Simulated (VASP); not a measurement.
# MnRh in VASP: single point with PBEsol

Aim: the single point of MnRh with PBEsol.

Everything below comes from runs of VASP 6.6.1. Logs are shortened: lines on timing, memory, paths and dates and some standing lists are left out, and cuts for length are marked.

**1. The structure**

The cell holds a slab with vacuum, 2 atoms: a = 2.684 Å, b = 2.684 Å, c = 16.103 Å, α = 90.00°, β = 90.00°, γ = 120.00°.

The cell was built by a generator and needn't be a form met in nature.

**2. Single point, PBEsol, collinear spin, typed start**

File INCAR:

```
PREC = Accurate
ENCUT = 520
EDIFF = 1E-6
ISMEAR = -1
SIGMA = 0.15
LREAL = F
LASPH = T
NELM = 150
ALGO = Normal
ISIF = 2
LWAVE = F
LCHARG = F
ISPIN = 2
MAGMOM = 0 3.1
LORBIT = 11
LMAXMIX = 4
GGA = PS
NBANDS = 25
```

File KPOINTS:

```
Automatic mesh
0
Gamma
  14 14 1
```

File POSCAR:

```
MnRh
1.0
    2.6839650700      0.0000002900      0.0000000000
   -1.3419827900      2.3243817900      0.0000000000
    0.0000000000      0.0000000000     16.1026720000
Rh Mn
1 1
Direct
    0.0000000000      0.0000000000      0.4381463900
    0.6666666700      0.3333333300      0.5618536100
```

Potentials or basis: VASP PAW PBE potentials, release 64 (Rh_pv, Mn_pv).

Command:

```
$ cat potpaw_PBE.64/Rh_pv/POTCAR potpaw_PBE.64/Mn_pv/POTCAR > POTCAR
$ mpirun -np 1 vasp_std > vasp.out
```

OUTCAR:

```text
PREC = Accurate
   ENCUT = 520
   EDIFF = 1E-6
   ISMEAR = -1
   LREAL = F
   LASPH = T
   NELM = 150
   ISIF = 2
   ISPIN = 2
   LORBIT = 11
   GGA = PS

 ion  position               nearest neighbor table
   1  0.000  0.000  0.438-   2 2.52   2 2.52   2 2.52
   2  0.667  0.333  0.562-   1 2.52   1 2.52   1 2.52

  LATTYP: Found a hexagonal cell.
 ALAT       =     2.6839650700
 C/A-ratio  =     5.9995832956

  Lattice vectors:

 A1 = (   2.6839650700,   0.0000002900,   0.0000000000)
 A2 = (  -1.3419827900,   2.3243817900,   0.0000000000)
 A3 = (   0.0000000000,   0.0000000000,  16.1026720000)

Analysis of symmetry for initial positions (statically):
=====================================================================
 Subroutine PRICEL returns:
 Original cell was already a primitive cell.

 Routine SETGRP: Setting up the symmetry group for a
 hexagonal supercell.

 Subroutine GETGRP returns: Found  6 space group operations
 (whereof  6 operations were pure point group operations)
 out of a pool of 24 trial point group operations.

The static configuration has the point symmetry C_3v.

Analysis of symmetry for dynamics (positions and initial velocities):
=====================================================================
 Subroutine PRICEL returns:
 Original cell was already a primitive cell.

 Routine SETGRP: Setting up the symmetry group for a
 hexagonal supercell.

 Subroutine GETGRP returns: Found  6 space group operations
 (whereof  6 operations were pure point group operations)
 out of a pool of 24 trial point group operations.

The dynamic configuration has the point symmetry C_3v.

Analysis of structural, dynamic, and magnetic symmetry:
=====================================================================
 Subroutine PRICEL returns:
 Original cell was already a primitive cell.

 Routine SETGRP: Setting up the symmetry group for a
 hexagonal supercell.

 Subroutine GETGRP returns: Found  6 space group operations
 (whereof  6 operations were pure point group operations)
 out of a pool of 24 trial point group operations.

The overall configuration has the point symmetry C_3v.

 Subroutine INISYM returns: Found  6 space group operations
 (whereof  6 operations are pure point group operations),
 and found     1 'primitive' translations

----------------------------------------------------------------------------------------

                                     Primitive cell

  volume of cell :     100.4575

  direct lattice vectors                    reciprocal lattice vectors
     2.683965070  0.000000290  0.000000000     0.372583067  0.215110988  0.000000000
    -1.341982790  2.324381790  0.000000000    -0.000000046  0.430221895  0.000000000
     0.000000000  0.000000000 16.102672000     0.000000000  0.000000000  0.062101495

  length of vectors
     2.683965070  2.683965073 16.102672000     0.430221895  0.430221895  0.062101495

  position of ions in fractional coordinates (direct lattice)
     0.000000000  0.000000000  0.438146390
     0.666666670  0.333333330  0.561853610

  ion indices of the primitive-cell ions
   primitive index   ion index
                 1           1
                 2           2

----------------------------------------------------------------------------------------

 KPOINTS: Automatic mesh

Automatic generation of k-mesh.
 Grid dimensions read from file:
 generate k-points for:   14   14    1

 Generating k-lattice:

  Cartesian coordinates                     Fractional coordinates (reciprocal lattice)
     0.026613076  0.015365071  0.000000000     0.071428571  0.000000000  0.000000000
    -0.000000003  0.030730135  0.000000000     0.000000000  0.071428571  0.000000000
     0.000000000  0.000000000  0.062101495     0.000000000  0.000000000  1.000000000

  Length of vectors
     0.030730135  0.030730135  0.062101495

  Shift w.r.t. Gamma in fractional coordinates (k-lattice)
     0.000000000  0.000000000  0.000000000

 Subroutine IBZKPT returns following result:
 ===========================================

 Found     24 irreducible k-points:

 Following reciprocal coordinates:
            Coordinates               Weight
  0.000000  0.000000  0.000000      1.000000
  0.071429  0.000000  0.000000      6.000000
  0.142857  0.000000  0.000000      6.000000
  0.214286  0.000000  0.000000      6.000000
  0.285714  0.000000  0.000000      6.000000
  0.357143  0.000000  0.000000      6.000000
[... 16 lines left out ...]
  0.285714  0.285714  0.000000      6.000000
  0.357143  0.285714  0.000000      6.000000
   k-points           NKPTS =     24   k-points in BZ     NKDIM =     24   number of bands    NBANDS=     25
   number of dos      NEDOS =    301   number of ions     NIONS =      2
   total plane-waves  NPLWV =  48000
   dimension x,y,z NGX =    20 NGY =   20 NGZ =  120
   dimension x,y,z NGXF=    40 NGYF=   40 NGZF=  240
   ions per type =               1   1
   NGX,Y,Z   is equivalent  to a cutoff of  12.39, 12.39, 12.39 a.u.
   NGXF,Y,Z  is equivalent  to a cutoff of  24.78, 24.78, 24.78 a.u.
 SYSTEM =  unknown system
   PREC   = accura    normal or accurate (medium, high low for compatibility)
   ISTART =      0    job   : 0-new  1-cont  2-samecut
   ICHARG =      2    charge: 1-file 2-atom 10-const
   ISPIN  =      2    spin polarized calculation?
   LNONCOLLINEAR =      F non collinear calculations
   LSORBIT =      F    spin-orbit coupling
   LASPH  =      T    aspherical Exc in radial PAW
   ENCUT  =  520.0 eV  38.22 Ry    6.18 a.u.   4.99  4.99 29.94*2*pi/ulx,y,z
   NELM   =    150;   NELMIN=  2; NELMDL= -5     # of ELM steps
   EDIFF  = 0.1E-05   stopping-criterion for ELM
   LREAL  =      F    real-space projection
   EDIFFG = 0.1E-04   stopping-criterion for IOM
   NSW    =      0    number of steps for IOM
   IBRION =     -1    ionic relax: 0-MD 1-quasi-New 2-CG
   NFREE  =      0    steps in history (QN), initial steepest desc. (CG)
   ISIF   =      2    stress and relaxation
   ISYM   =      2    0-nonsym 1-usesym 2-fastsym
   POTIM  = 0.5000    time-step for ionic-motion
   TEBEG  =    0.0;   TEEND  =   0.0 temperature during run
   PSTRESS=    0.0 pullay stress
   NELECT =      28.0000    total number of electrons
   NUPDOWN=      -1.0000    fix difference up-down
   EMIN   =  10.00;   EMAX   =-10.00  energy-range for DOS
   EFERMI =   0.00;   METHOD = LEGACY
   ISMEAR =    -1;   SIGMA  =   0.15  broadening in eV -4-tet -1-fermi 0-gaus
   EFERMI_NEDOS =   21; number of points for ismear=-14 and -15
   IALGO  =     38    algorithm
   IMIX   =      4    mixing-type and parameters
     AMIX     =   0.40;   BMIX     =  1.00
     AMIX_MAG =   1.60;   BMIX_MAG =  1.00
  volume/ion in A,a.u.               =      50.23       338.96
  Fermi-wavevector in a.u.,A,eV,Ry     =   1.069383  2.020841 15.559360  1.143581
  Thomas-Fermi vector in A             =   2.205061
   LORBIT       =     11    0 simple, 1 ext, 2 COOP (PROOUT), +10 PAW based schemes
   GGA     = PS    functional components
   LHFCALC =     F    Hartree Fock is set to
   AEXX    =    0.0000 exact exchange contribution
   IVDW    =     0    specifies the selected vdW correction
   LEPSILON=     F    determine dielectric tensor
   LRPA    =     F    only Hartree local field effects (RPA)
 spin polarized calculation
  energy-cutoff  :      520.00
  volume of cell :      100.46
 maximum number of plane-waves:      2747
 NGX is ok and might be reduce to    20
   NGX =  9   NGY =  9   NGZ = 59

 number of electron      28.0000011 magnetization       3.4704330

 Free energy of the ion-electron system (eV)
  ---------------------------------------------------
  ext. energy  EPLUGINS =         0.00000000
  ---------------------------------------------------
  free energy    TOTEN  =       -15.97258131 eV

  energy without entropy =      -15.72625033  energy(sigma->0) =      -15.84941582

 E-fermi :  -0.7047     XC(G=0):  -4.7065

 val. band max:       -0.7185446329   @ k =   0.2857   0.2857   0.0000
 cond. band min:      -0.6955378707   @ k =   0.4286   0.1429   0.0000
 fundamental gap:      0.0230067622
 Fermi energy:        -0.7046556321

 spin component 1

 k-point     1 :       0.0000    0.0000    0.0000
  band No.  band energies     occupation
      1     -50.0553      1.00000
      2     -49.7929      1.00000
      3     -49.7929      1.00000
      4     -46.8378      1.00000
      5     -46.6987      1.00000
      6     -46.6987      1.00000
[... 17 lines left out ...]
     24       9.7064      0.00000
     25      10.9577      0.00000
[... 620 lines left out ...]
      2     -49.9946      1.00000
      3     -49.9546      1.00000
      4     -47.1384      1.00000
      5     -47.0527      1.00000
      6     -46.7564      1.00000
[... 17 lines left out ...]
     24      11.0385      0.00000
     25      12.1209      0.00000
 Fermi energy:        -0.7046556321

 spin component 2

 k-point     1 :       0.0000    0.0000    0.0000
  band No.  band energies     occupation
      1     -46.9723      1.00000
      2     -46.6797      1.00000
      3     -46.6797      1.00000
      4     -46.4667      1.00000
      5     -46.4616      1.00000
      6     -46.4616      1.00000
[... 17 lines left out ...]
     24       9.9483      0.00000
     25      11.3285      0.00000
[... 621 lines left out ...]
      3     -46.8580      1.00000
      4     -46.6516      1.00000
      5     -46.5589      1.00000
      6     -46.5223      1.00000
[... 17 lines left out ...]
     24      11.4356      0.00000
     25      12.4243      0.00000

------------------------ aborting loop because EDIFF is reached ----------------------------------------

  FORCE on cell =-STRESS in cart. coord.  units (eV):
  Direction    XX          YY          ZZ          XY          YZ          ZX
  --------------------------------------------------------------------------------------
  -------------------------------------------------------------------------------------
  Total       -1.2908405     -1.2908405      0.0384283      0.0000000      0.0000000      0.0000000
  in kB      -20.5873704    -20.5873704      0.6128850      0.0000000      0.0000000      0.0000000
  external PRESSURE =     -13.5206186 kB  Pullay stress =       0.0000000 kB

 VOLUME and BASIS-vectors are now :
 -----------------------------------------------------------------------------
  energy-cutoff  :      520.00
  volume of cell :      100.46
      direct lattice vectors                 reciprocal lattice vectors
     2.683965070  0.000000290  0.000000000     0.372583067  0.215110988  0.000000000
    -1.341982790  2.324381790  0.000000000    -0.000000046  0.430221895  0.000000000
     0.000000000  0.000000000 16.102672000     0.000000000  0.000000000  0.062101495

 POSITION                                       TOTAL-FORCE (eV/Angst)
 -----------------------------------------------------------------------------------
      0.00000      0.00000      7.05533        -0.000000      0.000000     -0.028163
      1.34198      0.77479      9.04734         0.000000     -0.000000      0.028163
 -----------------------------------------------------------------------------------
    total drift:                               -0.000006      0.000005      0.001977

  FREE ENERGIE OF THE ION-ELECTRON SYSTEM (eV)
  ---------------------------------------------------
  free  energy   TOTEN  =       -15.9725813099 eV

  energy  without entropy=      -15.7262503349  energy(sigma->0) =      -15.84941582

 total charge

# of ion       s       p       d       tot
------------------------------------------
    1        0.424   6.229   7.141  13.794
    2        0.362   6.246   5.015  11.623
--------------------------------------------------
tot          0.787  12.475  12.156  25.418

 magnetization (x)

# of ion       s       p       d       tot
------------------------------------------
    1       -0.016   0.005   0.013   0.002
    2        0.008   0.039   3.148   3.195
--------------------------------------------------
tot         -0.008   0.043   3.161   3.196
```

Run time: 2.8 min. Hardware: 1 thread of Intel Xeon Platinum 8259CL at 2.50GHz (Skylake/Cascade Lake), shared host; peak memory 0.3 GiB.

Results:

- Free energy: -15.9726 eV
- Largest force: 0.028 eV/Å
- Band gap on the k mesh: none (metal or under the smearing width)
- Net moment: 3.47 μB per cell
- Site moments: Rh +0.00; Mn +3.19 μB
- Valence electrons inside the program's atomic spheres: Rh 13.79; Mn 11.62

Forces in eV/Å, atoms in the order of the input:
```
Rh   0.000  0.000 -0.028
Mn   0.000  0.000  0.028
```

Caveat: the PAW data sets were made with another functional, which shifts forces and pressure a little.
